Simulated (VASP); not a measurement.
OSZICAR of a VASP run on Si:

OSZICAR:
```
       N       E                     dE             d eps       ncg     rms          rms(c)
DAV:   1    -0.821404968197E+02   -0.82140E+02   -0.25941E-05  1180   0.235E-02    0.583E-03
DAV:   2    -0.821404948386E+02    0.19811E-05   -0.11405E-05  1269   0.206E-02    0.284E-03
DAV:   3    -0.821404948637E+02   -0.25165E-07   -0.16948E-06   825   0.577E-03    0.218E-03
DAV:   4    -0.821404948360E+02    0.27721E-07   -0.39440E-07   561   0.291E-03
   1 F= -.82140495E+02 E0= -.82142557E+02  d E =0.618738E-02
```

Question: Which electronic solver shows in the log?

Answer: It is blocked Davidson (ALGO = Normal, or the opening steps of other solvers). The INCAR had ALGO = Normal.

Question: Can the final energy be trusted as converged?

Answer: Self-consistency was reached. It stopped with EDIFF = 1E-6, NELM = 100 (PBE GGA, plane waves, VASP's PBE PAW potentials (set 64)).

The cell is a thin slab with vacuum, built from Si (diamond): (110) face.
